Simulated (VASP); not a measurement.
These are r2SCAN meta-GGA, VASP's PBE PAW potentials (set 64) (plane waves; VASP 6.6.1) values and carry that method's errors.

Gaps are without spin-orbit coupling.

Problem. Order these relaxed crystals by band gap, smallest first: AlGaN2, P-4m2 (115); BaS, Fm-3m (225); RbAu, Pm-3m (221); AlN, F-43m (216).

Solution. RbAu, Pm-3m (221) (0.56 eV), BaS, Fm-3m (225) (2.51 eV), AlGaN2, P-4m2 (115) (3.37 eV), AlN, F-43m (216) (3.94 eV)
